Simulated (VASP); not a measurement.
**VASP 6.6.1 run: NaGeCl3**

INCAR

```
LASPH = .TRUE.
LREAL = .FALSE.
NELM = 56
PREC = Accurate
NBANDS = 29
NSW = 0
MAGMOM = 1.0 1.0 1.0 1.0
GGA = PE
ISIF = 2
SIGMA = 0.02
IBRION = -1
ISPIN = 2
EDIFF = 1E-7
LWAVE = .FALSE.
ENCUT = 520
ISMEAR = -1
LCHARG = .FALSE.
```

KPOINTS

```
KPOINTS created by Atomic Simulation Environment
0
Gamma
6 6 6
0 0 0
```

POSCAR

```
Na Ge Cl
 1.0000000000000000
     5.1908704463933084   -0.0000000000000000   -0.0000000000000000
    -0.0000000000000000    5.1908704463933084   -0.0000000000000000
     0.0000000000000000    0.0000000000000000    5.1908704463933084
 Na  Ge  Cl
   1   1   3
Cartesian
 -0.0000000000000000  0.0000000000000000  0.0000000000000000
  2.5954352231966542  2.5954352231966542  2.5954352231966542
  2.5954352231966542  2.5954352231966542 -0.0000000000000000
  2.5954352231966542 -0.0000000000000000  2.5954352231966542
  0.0000000000000000  2.5954352231966542  2.5954352231966542
```

The recommended PBE PAW datasets give the neutral cell 42 valence electrons.

Command

```
mpirun -np 1 vasp_std
```

Standard output (part)

```
POSCAR found type information on POSCAR NaGeCl
 POSCAR found :  3 types and       5 ions
|     EEEEEEE  RRRRRR   RRRRRR   OOOOOOO  RRRRRR      ###     ###     ###     |
|     E        R     R  R     R  O     O  R     R     ###     ###     ###     |
|     E        R     R  R     R  O     O  R     R     ###     ###     ###     |
|     EEEEE    RRRRRR   RRRRRR   O     O  RRRRRR       #       #       #      |
|     E        R    R   R    R   O     O  R    R      ###     ###     ###     |
|     EEEEEEE  R     R  R     R  OOOOOOO  R     R     ###     ###     ###     |
|     ERROR: You have set 4 value(s) for MAGMOM; however for                  |
|     spin-polarized calculations (ISPIN=2), MAGMOM has to be a list of       |
|     NIONS values. NIONS=5 in your calculation.                              |
|       ---->  I REFUSE TO CONTINUE WITH THIS SICK JOB ... BYE!!! <----       |
```

VASP stopped before the first electronic step.

Task: What is wrong with this input?

Result: Too few starting moments. VASP stopped before the first electronic step.

Time and hardware: the VASP run behind this (5 atoms in its input) lasted 0.8 s of wall time on one MPI rank of Intel Xeon Platinum 8488C. The host was shared with other jobs.
